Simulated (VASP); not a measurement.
Input of a VASP 6.6.1 run:

Contents of INCAR:

```
  ALGO = Normal
  EDIFF = 1E-6
  ENCUT = 520
  GGA = PE
  ISIF = 2
  ISMEAR = -1
  ISPIN = 2
  IVDW = 12
  LASPH = True
  LCHARG = False
  LDAU = True
  LDAUJ = 0 0
  LDAUL = -1 2
  LDAUPRINT = 1
  LDAUTYPE = 2
  LDAUU = 0 6.2
  LMAXMIX = 4
  LORBIT = 11
  LREAL = False
  LWAVE = False
  MAGMOM = 0 0 0 2
  NELM = 150
  PREC = Accurate
  SIGMA = 0.02
```

Be3V.cif

```cif
data_Be3V
_cell_length_a 3.33339288
_cell_length_b 3.33339288
_cell_length_c 3.33339288
_cell_angle_alpha 90.00000000
_cell_angle_beta 90.00000000
_cell_angle_gamma 90.00000000
_space_group_name_H-M_alt 'Pm-3m'
_space_group_name_Hall '-P 4 2 3'
_space_group_IT_number 221
loop_
_space_group_symop_operation_xyz
'x,y,z'
'-x,-y,-z'
'-y,x,z'
'y,-x,-z'
'-x,-y,z'
'x,y,-z'
'y,-x,z'
'-y,x,-z'
'x,-y,-z'
'-x,y,z'
'-y,-x,-z'
'y,x,z'
'-x,y,-z'
'x,-y,z'
'y,x,-z'
'-y,-x,z'
'z,x,y'
'-z,-x,-y'
'z,-y,x'
'-z,y,-x'
'z,-x,-y'
'-z,x,y'
'z,y,-x'
'-z,-y,x'
'-z,x,-y'
'z,-x,y'
'-z,-y,-x'
'z,y,x'
'-z,-x,y'
'z,x,-y'
'-z,y,x'
'z,-y,-x'
'y,z,x'
'-y,-z,-x'
'x,z,-y'
'-x,-z,y'
'-y,z,-x'
'y,-z,x'
'-x,z,y'
'x,-z,-y'
'-y,-z,x'
'y,z,-x'
'-x,-z,-y'
'x,z,y'
'y,-z,-x'
'-y,z,x'
'x,-z,y'
'-x,z,-y'
loop_
_atom_site_label
_atom_site_type_symbol
_atom_site_symmetry_multiplicity
_atom_site_Wyckoff_symbol
_atom_site_fract_x
_atom_site_fract_y
_atom_site_fract_z
_atom_site_occupancy
Be1 Be 3 c 0.0000000000 0.5000000000 0.5000000000 1
V1 V 1 a 0.0000000000 0.0000000000 0.0000000000 1
```

KPOINTS

```
k-points
0
Gamma
  8 8 8
```

Contents of POSCAR:

```
Be V 
 1.0000000000000000
     3.3333928799999999    0.0000000000000000    0.0000000000000000
     0.0000000000000000    3.3333928799999999    0.0000000000000000
     0.0000000000000000    0.0000000000000000    3.3333928799999999
 Be  V  
   3   1
Cartesian
  0.0000000000000000  1.6666964399999997  1.6666964399999997
  1.6666964399999999  0.0000000000000000  1.6666964399999997
  1.6666964399999997  1.6666964399999999  0.0000000000000000
  0.0000000000000000  0.0000000000000000  0.0000000000000000
```

Potentials or basis: VASP PAW PBE potentials, release 64 (Be, V_sv).

Run with:

```console
$ ase convert -i cif -o vasp Be3V.cif POSCAR
$ cat potpaw_PBE.64/Be/POTCAR potpaw_PBE.64/V_sv/POTCAR > POTCAR
$ mpirun -np 1 vasp_std > vasp.out
```

**Question.** Estimate the dispersion energy per atom.

**Answer.** -0.441 eV.

**Question.** Predict the net moment.

**Answer.** 1.33 μB per cell.

**Question.** Predict the pressure.

**Answer.** 9.6 GPa.

Eigenvalues of the final occupation matrices:
```tsv
site	spin	trace	eigenvalues
site 4 d	1	2.36	0.18 0.18 0.66 0.66 0.66
site 4 d	2	0.73	0.14 0.14 0.14 0.16 0.16
```

Caveat: pairwise dispersion overbinds metals, which lowers pressure and volume; the U is typed as a test and isn't derived for this compound. The state reached can hang on the start; a lower one may exist.

Cost: the VASP run behind this (4 atoms in its input) needed 38 s on one MPI rank of Intel Xeon Platinum 8488C (Sapphire Rapids). The host was shared with other jobs.
